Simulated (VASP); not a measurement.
A run of VASP 6.6.1 is set up as follows.

INCAR

```
ALGO     = Fast           # electronic algorithm
EDIFF    = 1E-6           # SCF threshold, eV
ENCUT    = 520            # plane-wave cutoff, eV
GGA      = PS             # functional
ISIF     = 2              # what is computed and relaxed
ISMEAR   = 0              # smearing method
LASPH    = T              # aspherical terms in the spheres
LCHARG   = F              # write CHGCAR
LREAL    = F              # projectors in reciprocal space
LWAVE    = F              # write WAVECAR
NBANDS   = 18             # bands
NELM     = 80             # most SCF steps
PREC     = Accurate       # precision mode
SIGMA    = 0.05           # smearing width, eV
```

Contents of KPOINTS:

```
k-points
0
Gamma
  10 10 10
```

POSCAR

```
RhSe
1.0
    0.0000000000      2.8709319486      2.8709319486
    2.8709319486      0.0000000000      2.8709319486
    2.8709319486      2.8709319486      0.0000000000
Rh Se
1 1
Direct
    0.0000000000      0.0000000000      0.0000000000
    0.2500000000      0.2500000000      0.2500000000
```

Potentials or basis: VASP PAW PBE potentials, release 64 (Rh_pv, Se).

Launch:

```sh
$ cat potpaw_PBE.64/Rh_pv/POTCAR potpaw_PBE.64/Se/POTCAR > POTCAR
$ mpirun -np 1 vasp_std > vasp.out
```

Q: What does it give for the pressure?

A: -11.8 GPa.

Q: Predict the band gap on the k mesh.

A: None (metal or under the smearing width).

Caveat: the PAW data sets were made with another functional, which shifts forces and pressure a little.

Timing: the PBEsol single point behind this (2 atoms in its input) took 58 s of wall time on one MPI rank of AMD EPYC 7R43 (Zen 3). The host was shared with other jobs, which can slow a run.
